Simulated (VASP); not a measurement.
These are PBE GGA, VASP's PBE PAW potentials (set 64) (plane waves; VASP) values and carry that method's errors.

A VASP calculation is set up with these files.

### INCAR
```
SYSTEM = Mg2Si
PREC = Accurate
ENCUT = 520
EDIFF = 1E-7
NELM = 100
ALGO = Normal
LREAL = .FALSE.
LASPH = .TRUE.
ISMEAR = 0
SIGMA = 0.05
GGA = PE
LWAVE = .FALSE.
LCHARG = .FALSE.
ISIF = 2
```

POSCAR:
```
Mg2Si
1
    0.0000000000     3.2423569028     3.2423569028
    3.2423569028     0.0000000000     3.2423569028
    3.2423569028     3.2423569028     0.0000000000
Mg Si
2 1
Direct
  0.2500000000   0.2500000000   0.2500000000
  0.7500000000   0.7500000000   0.7500000000
  0.0000000000   0.0000000000   0.0000000000
```

### KPOINTS
```
K-points
0
G
 7 7 7
0 0 0
```

POTCAR, in this order: Mg Si (PBE.64 set). Program: vasp_std.

What VASP printed:

**OUTCAR**
```
 ion  position               nearest neighbor table
   1  0.250  0.250  0.250-   3 2.81   3 2.81   3 2.81   3 2.81   2 3.24   2 3.24   2 3.24   2 3.24
                             2 3.24   2 3.24
   2  0.750  0.750  0.750-   3 2.81   3 2.81   3 2.81   3 2.81   1 3.24   1 3.24   1 3.24   1 3.24
                             1 3.24   1 3.24
   3  0.000  0.000  0.000-   2 2.81   2 2.81   1 2.81   1 2.81   2 2.81   1 2.81   2 2.81   1 2.81
  LATTYP: Found a face centered cubic cell.
 ALAT       =     6.4847138056
 Subroutine PRICEL returns:
 Original cell was already a primitive cell.
 Subroutine GETGRP returns: Found 48 space group operations
The static configuration has the point symmetry O_h .
The dynamic configuration has the point symmetry O_h .
 Subroutine INISYM returns: Found 48 space group operations
 Subroutine IBZKPT returns following result:
 Found     20 irreducible k-points:

 Following reciprocal coordinates:
            Coordinates               Weight
  0.000000  0.000000  0.000000      1.000000
  0.142857  0.000000  0.000000      8.000000
  0.285714  0.000000  0.000000      8.000000
  0.428571  0.000000  0.000000      8.000000
  0.142857  0.142857  0.000000      6.000000
  0.285714  0.142857  0.000000     24.000000
  0.428571  0.142857  0.000000     24.000000
 -0.428571  0.142857  0.000000     24.000000
 -0.285714  0.142857  0.000000     24.000000
 -0.142857  0.142857  0.000000     12.000000
  0.285714  0.285714  0.000000      6.000000
  0.428571  0.285714  0.000000     24.000000
 -0.428571  0.285714  0.000000     24.000000
 -0.285714  0.285714  0.000000     12.000000
  0.428571  0.428571  0.000000      6.000000
 -0.428571  0.428571  0.000000     12.000000
  0.428571  0.285714  0.142857     24.000000
 -0.428571  0.285714  0.142857     48.000000
 -0.428571  0.428571  0.142857     24.000000
 -0.285714  0.428571  0.142857     24.000000
   k-points           NKPTS =     20   k-points in BZ     NKDIM =     20   number of bands    NBANDS=      8
   number of dos      NEDOS =    301   number of ions     NIONS =      3
   total plane-waves  NPLWV =  46656
   dimension x,y,z NGX =    36 NGY =   36 NGZ =   36
   dimension x,y,z NGXF=    72 NGYF=   72 NGZF=   72
   ions per type =               2   1
   PREC   = accura    normal or accurate (medium, high low for compatibility)
   ISTART =      0    job   : 0-new  1-cont  2-samecut
   ICHARG =      2    charge: 1-file 2-atom 10-const
   ISPIN  =      1    spin polarized calculation?
   LNONCOLLINEAR =      F non collinear calculations
   LSORBIT =      F    spin-orbit coupling
   INIWAV =      1    electr: 0-lowe 1-rand  2-diag
   ENCUT  =  520.0 eV  38.22 Ry    6.18 a.u.   8.53  8.53  8.53*2*pi/ulx,y,z
   NELM   =    100;   NELMIN=  2; NELMDL= -5     # of ELM steps
   EDIFF  = 0.1E-06   stopping-criterion for ELM
   LREAL  =      F    real-space projection
   NLSPLINE    = F    spline interpolate recip. space projectors
   LMAXMIX     =    2 max onsite mixed and CHGCAR
   VOSKOWN=      0    Vosko Wilk Nusair interpolation
   EDIFFG = 0.1E-05   stopping-criterion for IOM
   NSW    =      0    number of steps for IOM
   NBLOCK =      1;   KBLOCK =      1    inner block; outer block
   IBRION =     -1    ionic relax: 0-MD 1-quasi-New 2-CG
   NFREE  =      0    steps in history (QN), initial steepest desc. (CG)
   ISIF   =      2    stress and relaxation
   ISYM   =      2    0-nonsym 1-usesym 2-fastsym
   TEIN   =    0.0    initial temperature
   TEBEG  =    0.0;   TEEND  =   0.0 temperature during run
   SMASS  =  -3.00    Nose mass-parameter (am)
   PSTRESS=    0.0 pullay stress
   NELECT =       8.0000    total number of electrons
   EFERMI =   0.00;   METHOD = LEGACY
   ISMEAR =     0;   SIGMA  =   0.05  broadening in eV -4-tet -1-fermi 0-gaus
   IALGO  =     38    algorithm
   LDIAG  =      T    sub-space diagonalisation (order eigenvalues)
...
```

File OSZICAR:
```
       N       E                     dE             d eps       ncg     rms          rms(c)
DAV:   1     0.569287259153E+01    0.56929E+01   -0.27348E+03   320   0.714E+02
DAV:   2    -0.911964050449E+01   -0.14813E+02   -0.14656E+02   440   0.631E+01
DAV:   3    -0.942855454858E+01   -0.30891E+00   -0.30891E+00   456   0.106E+01
DAV:   4    -0.942963355981E+01   -0.10790E-02   -0.10790E-02   480   0.751E-01
DAV:   5    -0.942963532352E+01   -0.17637E-05   -0.17636E-05   472   0.278E-02    0.339E+00
DAV:   6    -0.893722260864E+01    0.49241E+00   -0.13003E+00   368   0.464E+00    0.186E+00
DAV:   7    -0.887296414327E+01    0.64258E-01   -0.38222E-01   424   0.275E+00    0.882E-01
DAV:   8    -0.887261830048E+01    0.34584E-03   -0.11616E-02   344   0.794E-01    0.232E-01
DAV:   9    -0.887261496946E+01    0.33310E-05   -0.15913E-04   520   0.969E-02    0.158E-01
DAV:  10    -0.887270957781E+01   -0.94608E-04   -0.22033E-04   352   0.843E-02    0.591E-02
DAV:  11    -0.887270346652E+01    0.61113E-05   -0.95805E-06   408   0.163E-02    0.329E-02
DAV:  12    -0.887270177870E+01    0.16878E-05   -0.17061E-05   368   0.192E-02    0.615E-03
DAV:  13    -0.887270186667E+01   -0.87972E-07   -0.61220E-07   424   0.485E-03
   1 F= -.88727019E+01 E0= -.88727019E+01  d E =-.342058E-09
```

File OUTCAR:
```
------------------------ aborting loop because EDIFF is reached ----------------------------------------
  FORCE on cell =-STRESS in cart. coord.  units (eV):
  Direction    XX          YY          ZZ          XY          YZ          ZX
  --------------------------------------------------------------------------------------
  Total       -1.2106930     -1.2106930     -1.2106930      0.0000000      0.0000000     -0.0000000
  in kB      -28.4532678    -28.4532678    -28.4532678      0.0000000      0.0000000     -0.0000000
  external PRESSURE =     -28.4532678 kB  Pullay stress =       0.0000000 kB
  volume of cell :       68.17
      direct lattice vectors                 reciprocal lattice vectors
     0.000000000  3.242356903  3.242356903    -0.154208810  0.154208810  0.154208810
     3.242356903  0.000000000  3.242356903     0.154208810 -0.154208810  0.154208810
     3.242356903  3.242356903  0.000000000     0.154208810  0.154208810 -0.154208810
  FREE ENERGIE OF THE ION-ELECTRON SYSTEM (eV)
  ---------------------------------------------------
  free  energy   TOTEN  =        -8.8727018667 eV

  energy  without entropy=       -8.8727018663  energy(sigma->0) =       -8.87270187
```
(Selected blocks of OUTCAR.)

The compound is Mg2Si in the antifluorite structure. This cell is one point of a volume scan, at 1.06 of the reference volume.
